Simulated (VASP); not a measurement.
# Al3InN4 (Pmn2_1) in VASP: density of states with PBE

Aim: the density of states of Al3InN4 with PBE.

Program: VASP 6.6.1. These are calculated values, not measurements. Logs are shortened: lines on timing, memory, paths and dates and some standing lists are left out, and cuts for length are marked.

### Step 1. The structure

It takes space group Pmn2_1 (No. 31, orthorhombic). Conventional cell: a = 6.464 Å, b = 5.587 Å, c = 5.224 Å, α = 90.00°, β = 90.00°, γ = 90.00°. Al (site symmetry m) is surrounded by 4 N at 1.89 to 1.93 Å. Al (site symmetry 1) has 4 N at 1.90 to 1.94 Å as nearest neighbours. In (site symmetry m) is surrounded by 4 N at 2.15 to 2.21 Å. N (site symmetry m) has 3 Al at 1.91 to 1.92 Å and 1 In at 2.16 Å as nearest neighbours. N (site symmetry 1) is surrounded by 3 Al at 1.89 to 1.91 Å and 1 In at 2.15 Å. N (site symmetry m) is surrounded by 3 Al at 1.93 to 1.94 Å and 1 In at 2.21 Å.

The cell was built by a generator and needn't be a form met in nature.

### Step 2. Density of states, PBE

Contents of POSCAR:

```
Al3InN4
1.0
    6.4642400000      0.0000000000      0.0000000000
    0.0000000000      5.5874300000      0.0000000000
    0.0000000000      0.0000000000      5.2239400000
Al In N
6 2 8
Direct
    0.0000000000      0.1789870000      0.5000080000
    0.2493830000      0.6624470000      0.4998300000
    0.7506170000      0.6624470000      0.4998300000
    0.5000000000      0.8210130000      0.0000080000
    0.7493830000      0.3375530000      0.9998300000
    0.2506170000      0.3375530000      0.9998300000
    0.5000000000      0.1637770000      0.4972890000
    0.0000000000      0.8362230000      0.9972890000
    0.0000000000      0.2034340000      0.8655040000
    0.2721030000      0.6520880000      0.8640410000
    0.7278970000      0.6520880000      0.8640410000
    0.0000000000      0.8420590000      0.4194130000
    0.5000000000      0.7965660000      0.3655040000
    0.7721030000      0.3479120000      0.3640410000
    0.2278970000      0.3479120000      0.3640410000
    0.5000000000      0.1579410000      0.9194130000
```

Contents of INCAR.step1:

```
SYSTEM = Al3InN4
ALGO     = Normal         ! electronic algorithm
EDIFF    = 1E-6           ! SCF threshold, eV
ENCUT    = 520            ! plane-wave cutoff, eV
GGA      = PE             ! functional
ISIF     = 2              ! what is computed and relaxed
ISMEAR   = 0              ! smearing method
KPAR     = 4            
LASPH    = .True.         ! aspherical terms in the spheres
LCHARG   = .True.         ! write CHGCAR
LREAL    = .False.        ! projectors in reciprocal space
LWAVE    = .False.        ! write WAVECAR
NELM     = 80             ! most SCF steps
PREC     = Accurate       ! precision mode
SIGMA    = 0.03           ! smearing width, eV
```

Contents of KPOINTS.step1:

```
k-points
0
Gamma
  4 6 6
  0 0 0
```

Contents of INCAR.step2:

```
SYSTEM = Al3InN4
ALGO     = Normal         ! electronic algorithm
EDIFF    = 1E-6           ! SCF threshold, eV
ENCUT    = 520            ! plane-wave cutoff, eV
GGA      = PE             ! functional
ICHARG   = 11             ! starting density
ISIF     = 2              ! what is computed and relaxed
ISMEAR   = -5             ! smearing method
KPAR     = 4            
LASPH    = .True.         ! aspherical terms in the spheres
LCHARG   = .False.        ! write CHGCAR
LORBIT   = 11             ! projections on sites
LREAL    = .False.        ! projectors in reciprocal space
LWAVE    = .False.        ! write WAVECAR
NEDOS    = 2001           ! points of the DOS
NELM     = 80             ! most SCF steps
PREC     = Accurate       ! precision mode
SIGMA    = 0.03           ! smearing width, eV
```

Contents of KPOINTS.step2:

```
k-points
0
Gamma
  6 9 9
  0 0 0
```

Potentials or basis: VASP PAW PBE potentials, release 64 (Al, In_d, N).

Run with:

```console
$ cat potpaw_PBE.64/Al/POTCAR potpaw_PBE.64/In_d/POTCAR potpaw_PBE.64/N/POTCAR > POTCAR
$ cp INCAR.step1 INCAR
$ cp KPOINTS.step1 KPOINTS
$ mpirun -np 4 vasp_std > vasp.out
$ cp INCAR.step2 INCAR
$ cp KPOINTS.step2 KPOINTS
$ mpirun -np 4 vasp_std > vasp.out
```

OUTCAR:

```text
SYSTEM = Al3InN4
   EDIFF = 1E-6
   ENCUT = 520
   GGA = PE
   ICHARG = 11
   ISIF = 2
   ISMEAR = -5
   LASPH = .True.
   LORBIT = 11
   LREAL = .False.
   NELM = 80
   PREC = Accurate

 ion  position               nearest neighbor table
   1  0.000  0.179  0.500-  14 1.89  15 1.89   9 1.91  12 1.93   2 3.15   3 3.15   5 3.20   6 3.20
                             5 3.20   6 3.20   8 3.23   7 3.23   7 3.23   8 3.25   3 3.31   2 3.31
   2  0.249  0.662  0.500-  15 1.90  10 1.91  13 1.92  12 1.94   1 3.15   6 3.18   6 3.18   4 3.20
                             4 3.20   8 3.21   7 3.22   3 3.22   8 3.23   7 3.24   3 3.24   1 3.31
   3  0.751  0.662  0.500-  14 1.90  11 1.91  13 1.92  12 1.94   1 3.15   5 3.18   5 3.18   4 3.20
                             4 3.20   8 3.21   7 3.22   2 3.22   8 3.23   7 3.24   2 3.24   1 3.31
   4  0.500  0.821  0.000-  10 1.89  11 1.89  13 1.91  16 1.93   5 3.15   6 3.15   2 3.20   3 3.20
                             2 3.20   3 3.20   7 3.23   8 3.23   8 3.23   7 3.25   5 3.31   6 3.31
   5  0.749  0.338  1.000-  11 1.90  14 1.91   9 1.92  16 1.94   4 3.15   3 3.18   3 3.18   1 3.20
                             1 3.20   7 3.21   8 3.22   6 3.22   7 3.23   8 3.24   6 3.24   4 3.31
   6  0.251  0.338  1.000-  10 1.90  15 1.91   9 1.92  16 1.94   4 3.15   2 3.18   2 3.18   1 3.20
                             1 3.20   7 3.21   8 3.22   5 3.22   7 3.23   8 3.24   5 3.24   4 3.31
   7  0.500  0.164  0.497-  14 2.15  15 2.15  13 2.16  16 2.21   5 3.21   6 3.21   2 3.22   3 3.22
                             4 3.23   6 3.23   5 3.23   1 3.23   1 3.23   3 3.24   2 3.24   4 3.25
   8  0.000  0.836  0.997-  10 2.15  11 2.15   9 2.16  12 2.21   2 3.21   3 3.21   5 3.22   6 3.22
                             1 3.23   3 3.23   2 3.23   4 3.23   4 3.23   6 3.24   5 3.24   1 3.25
   9  0.000  0.203  0.866-   1 1.91   5 1.92   6 1.92   8 2.16
  10  0.272  0.652  0.864-   4 1.89   6 1.90   2 1.91   8 2.15
  11  0.728  0.652  0.864-   4 1.89   5 1.90   3 1.91   8 2.15
  12  0.000  0.842  0.419-   1 1.93   2 1.94   3 1.94   8 2.21
  13  0.500  0.797  0.366-   4 1.91   3 1.92   2 1.92   7 2.16
  14  0.772  0.348  0.364-   1 1.89   3 1.90   5 1.91   7 2.15
  15  0.228  0.348  0.364-   1 1.89   2 1.90   6 1.91   7 2.15
  16  0.500  0.158  0.919-   4 1.93   5 1.94   6 1.94   7 2.21

  LATTYP: Found a simple orthorhombic cell.
 ALAT       =     5.2239400000
 B/A-ratio  =     1.0695815802
 C/A-ratio  =     1.2374261573

  Lattice vectors:

 A1 = (   0.0000000000,   0.0000000000,  -5.2239400000)
 A2 = (   0.0000000000,   5.5874300000,   0.0000000000)
 A3 = (   6.4642400000,   0.0000000000,   0.0000000000)

Analysis of symmetry for initial positions (statically):
=====================================================================
 Subroutine PRICEL returns:
 Original cell was already a primitive cell.

 Routine SETGRP: Setting up the symmetry group for a
 simple orthorhombic supercell.

 Subroutine GETGRP returns: Found  4 space group operations
 (whereof  2 operations were pure point group operations)
 out of a pool of  8 trial point group operations.

The static configuration has the point symmetry C_1h.
 The point group associated with its full space group is C_2v.

Analysis of symmetry for dynamics (positions and initial velocities):
=====================================================================
 Subroutine PRICEL returns:
 Original cell was already a primitive cell.

 Routine SETGRP: Setting up the symmetry group for a
 simple orthorhombic supercell.

 Subroutine GETGRP returns: Found  4 space group operations
 (whereof  2 operations were pure point group operations)
 out of a pool of  8 trial point group operations.

The dynamic configuration has the point symmetry C_1h.
 The point group associated with its full space group is C_2v.

 Subroutine INISYM returns: Found  4 space group operations
 (whereof  2 operations are pure point group operations),
 and found     1 'primitive' translations

----------------------------------------------------------------------------------------

                                     Primitive cell

  volume of cell :     188.6808

  direct lattice vectors                    reciprocal lattice vectors
     6.464240000  0.000000000  0.000000000     0.154697227  0.000000000  0.000000000
     0.000000000  5.587430000  0.000000000     0.000000000  0.178973159  0.000000000
     0.000000000  0.000000000  5.223940000     0.000000000  0.000000000  0.191426395

  length of vectors
     6.464240000  5.587430000  5.223940000     0.154697227  0.178973159  0.191426395

  position of ions in fractional coordinates (direct lattice)
[... 50 lines left out ...]

  Length of vectors
     0.025782871  0.019885907  0.021269599

  Shift w.r.t. Gamma in fractional coordinates (k-lattice)
     0.000000000  0.000000000  0.000000000

 TETIRR: Found   1449 inequivalent tetrahedra from     2916

 Subroutine IBZKPT returns following result:
 ===========================================

 Found    100 irreducible k-points:

 Following reciprocal coordinates:
            Coordinates               Weight
  0.000000  0.000000  0.000000      1.000000
  0.166667  0.000000  0.000000      2.000000
  0.333333  0.000000  0.000000      2.000000
  0.500000  0.000000  0.000000      1.000000
  0.000000  0.111111  0.000000      2.000000
  0.166667  0.111111  0.000000      4.000000
[... 16 lines left out ...]
  0.333333  0.000000  0.111111      4.000000
  0.500000  0.000000  0.111111      2.000000
 [... further k-points ...]
   k-points           NKPTS =    100   k-points in BZ     NKDIM =    100   number of bands    NBANDS=     51
   number of dos      NEDOS =   2001   number of ions     NIONS =     16
   total plane-waves  NPLWV =  80640
   dimension x,y,z NGX =    48 NGY =   42 NGZ =   40
   dimension x,y,z NGXF=    96 NGYF=   84 NGZF=   80
   ions per type =               6   2   8
   NGX,Y,Z   is equivalent  to a cutoff of  12.34, 12.50, 12.73 a.u.
   NGXF,Y,Z  is equivalent  to a cutoff of  24.69, 24.99, 25.46 a.u.
 SYSTEM =  Al3InN4
   PREC   = accura    normal or accurate (medium, high low for compatibility)
   ISTART =      0    job   : 0-new  1-cont  2-samecut
   ICHARG =     11    charge: 1-file 2-atom 10-const
   ISPIN  =      1    spin polarized calculation?
   LNONCOLLINEAR =      F non collinear calculations
   LSORBIT =      F    spin-orbit coupling
   LASPH  =      T    aspherical Exc in radial PAW
   ENCUT  =  520.0 eV  38.22 Ry    6.18 a.u.  12.02 10.39  9.71*2*pi/ulx,y,z
   NELM   =     80;   NELMIN=  2; NELMDL=  0     # of ELM steps
   EDIFF  = 0.1E-05   stopping-criterion for ELM
   LREAL  =      F    real-space projection
   EDIFFG = 0.1E-04   stopping-criterion for IOM
   NSW    =      0    number of steps for IOM
   IBRION =     -1    ionic relax: 0-MD 1-quasi-New 2-CG
   NFREE  =      0    steps in history (QN), initial steepest desc. (CG)
   ISIF   =      2    stress and relaxation
   ISYM   =      2    0-nonsym 1-usesym 2-fastsym
   POTIM  = 0.5000    time-step for ionic-motion
   TEBEG  =    0.0;   TEEND  =   0.0 temperature during run
   PSTRESS=    0.0 pullay stress
   NELECT =      84.0000    total number of electrons
   NUPDOWN=      -1.0000    fix difference up-down
   EMIN   =  10.00;   EMAX   =-10.00  energy-range for DOS
   EFERMI =   0.00;   METHOD = LEGACY
   ISMEAR =    -5;   SIGMA  =   0.03  broadening in eV -4-tet -1-fermi 0-gaus
   EFERMI_NEDOS =   21; number of points for ismear=-14 and -15
   IALGO  =     38    algorithm
   IMIX   =      4    mixing-type and parameters
     AMIX     =   0.40;   BMIX     =  1.00
     AMIX_MAG =   1.60;   BMIX_MAG =  1.00
  volume/ion in A,a.u.               =      11.79        79.58
  Fermi-wavevector in a.u.,A,eV,Ry     =   1.250044  2.362241 21.260604  1.562610
  Thomas-Fermi vector in A             =   2.384057
   LORBIT       =     11    0 simple, 1 ext, 2 COOP (PROOUT), +10 PAW based schemes
   GGA     = PE    functional components
   LHFCALC =     F    Hartree Fock is set to
   AEXX    =    0.0000 exact exchange contribution
   IVDW    =     0    specifies the selected vdW correction
   LEPSILON=     F    determine dielectric tensor
   LRPA    =     F    only Hartree local field effects (RPA)
 non-spin polarized calculation
 Fermi weights with tetrahedron method with Bloechl corrections
  energy-cutoff  :      520.00
  volume of cell :      188.68
 maximum number of plane-waves:      5122

 number of electron      83.9999995 magnetization

 Free energy of the ion-electron system (eV)
  ---------------------------------------------------
  ext. energy  EPLUGINS =         0.00000000
  ---------------------------------------------------
  free energy    TOTEN  =      -110.36221553 eV

  energy without entropy =     -110.36221553  energy(sigma->0) =     -110.36221553

 E-fermi :   6.0491     XC(G=0): -10.8474

 val. band max:        6.0433722424   @ k =   0.0000   0.0000   0.0000
 cond. band min:       8.5595759443   @ k =   0.0000   0.0000   0.0000
 fundamental gap:      2.5162037019
 Fermi energy:         6.0490951518

 k-point     1 :       0.0000    0.0000    0.0000
  band No.  band energies     occupation
      1      -8.7204      2.00000
      2      -7.8795      2.00000
      3      -7.7939      2.00000
      4      -7.7827      2.00000
      5      -7.5278      2.00000
      6      -7.5147      2.00000
[... 1285 lines left out ...]
     50      13.5965      0.00000
     51      13.9277      0.00000

 [... further k-points ...]

------------------------ aborting loop because EDIFF is reached ----------------------------------------

  FORCE on cell =-STRESS in cart. coord.  units (eV):
  Direction    XX          YY          ZZ          XY          YZ          ZX
  --------------------------------------------------------------------------------------
  -------------------------------------------------------------------------------------
  Total        0.0096093      0.0274920     -0.0226677      0.0000000      0.0000000      0.0000000
  in kB        0.0815974      0.2334476     -0.1924822      0.0000000      0.0000000      0.0000000
  external PRESSURE =       0.0408543 kB  Pullay stress =       0.0000000 kB

 VOLUME and BASIS-vectors are now :
 -----------------------------------------------------------------------------
  energy-cutoff  :      520.00
  volume of cell :      188.68
      direct lattice vectors                 reciprocal lattice vectors
     6.464240000  0.000000000  0.000000000     0.154697227  0.000000000  0.000000000
     0.000000000  5.587430000  0.000000000     0.000000000  0.178973159  0.000000000
     0.000000000  0.000000000  5.223940000     0.000000000  0.000000000  0.191426395

 POSITION                                       TOTAL-FORCE (eV/Angst)
 -----------------------------------------------------------------------------------
      0.00000      1.00008      2.61201        -0.000000      0.009556      0.000867
      1.61207      3.70138      2.61108        -0.000595      0.002231     -0.003453
      4.85217      3.70138      2.61108         0.000595      0.002231     -0.003453
      3.23212      4.58735      0.00004        -0.000000     -0.009556      0.000867
      4.84419      1.88605      5.22305        -0.000595     -0.002231     -0.003453
      1.62005      1.88605      5.22305         0.000595     -0.002231     -0.003453
[... 8 lines left out ...]
      1.47318      1.94393      1.90173         0.004210     -0.002265      0.001149
      3.23212      0.88248      4.80296        -0.000000      0.001576     -0.002977
 -----------------------------------------------------------------------------------
    total drift:                                0.000000      0.000000      0.003258

  FREE ENERGIE OF THE ION-ELECTRON SYSTEM (eV)
  ---------------------------------------------------
  free  energy   TOTEN  =      -110.3622155284 eV

  energy  without entropy=     -110.3622155284  energy(sigma->0) =     -110.36221553

 total charge

# of ion       s       p       d       tot
------------------------------------------
    1        0.367   0.429   0.000   0.797
    2        0.363   0.418   0.000   0.781
    3        0.363   0.418   0.000   0.781
    4        0.367   0.429   0.000   0.797
    5        0.363   0.418   0.000   0.781
    6        0.363   0.418   0.000   0.781
[... 8 lines left out ...]
   15        1.228   2.577   0.000   3.805
   16        1.227   2.532   0.000   3.759
--------------------------------------------------
tot         13.520  24.604  19.999  58.122
```

It took 2.5 min on 4 MPI ranks of Intel Xeon 6975P-C (Granite Rapids), shared host; peak memory 0.76 GiB.

Results:

```yaml
Valence_electrons_inside_the_program's_atomic_spheres: Al 0.80, 0.78; In 11.55; N 3.79, 3.81, 3.76
```

Levels at points of the mesh, in eV from the valence-band top:
```csv
k point,band 40,band 41,band 42,band 43,band 44,band 45
"(0.00, 0.00, 0.00)",-0.11,-0.04,0.00,2.52,4.63,5.37
"(0.50, 0.00, 0.00)",-0.41,-0.32,-0.32,4.31,4.31,5.23
```

States per cell in windows of 1 eV (zero at the valence-band top; states under -8 eV left out):
```tsv
from (eV)	total	N10_p	N11_p	N14_p	N15_p	N12_p	N16_p
-8.0	0.00	0.00	0.00	0.00	0.00	0.00	0.00
-7.0	0.00	0.00	0.00	0.00	0.00	0.00	0.00
-6.0	2.68	0.09	0.09	0.09	0.09	0.09	0.09
-5.0	8.91	0.34	0.34	0.34	0.34	0.32	0.32
-4.0	5.47	0.24	0.24	0.24	0.24	0.23	0.23
-3.0	7.45	0.37	0.37	0.37	0.37	0.43	0.43
-2.0	12.27	0.74	0.74	0.74	0.74	0.72	0.72
-1.0	11.30	0.77	0.77	0.77	0.77	0.73	0.73
0.0	0.00	0.00	0.00	0.00	0.00	0.00	0.00
1.0	0.00	0.00	0.00	0.00	0.00	0.00	0.00
2.0	0.04	0.00	0.00	0.00	0.00	0.00	0.00
3.0	0.52	0.01	0.01	0.01	0.01	0.01	0.01
4.0	3.55	0.09	0.09	0.09	0.09	0.11	0.11
5.0	5.20	0.08	0.08	0.08	0.08	0.09	0.09
6.0	5.73	0.11	0.11	0.11	0.11	0.12	0.12
7.0	2.88	0.06	0.06	0.06	0.06	0.06	0.06
```
